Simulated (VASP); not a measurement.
Relaxed, unreconstructed slabs of NbN (rock salt). Computed with PBEsol GGA, VASP's PBE PAW potentials (set 64) (plane waves; VASP 6.6.1).

Slab and bulk use different k-meshes, so the surface energy is good to a few per cent at best.

Task: Order the faces (100) [12 atoms], (110) [12 atoms] by surface energy, lowest first.

Result: (100) [12 atoms] (1.08 J/m²), (110) [12 atoms] (2.34 J/m²)

Task: And what are their work functions?

Result: (100) [12 atoms] 3.33 eV, (110) [12 atoms] 3.79 eV.

The cell is a thin slab with vacuum, built from NbN (rock salt, the cubic δ form, which competes with hexagonal ones).
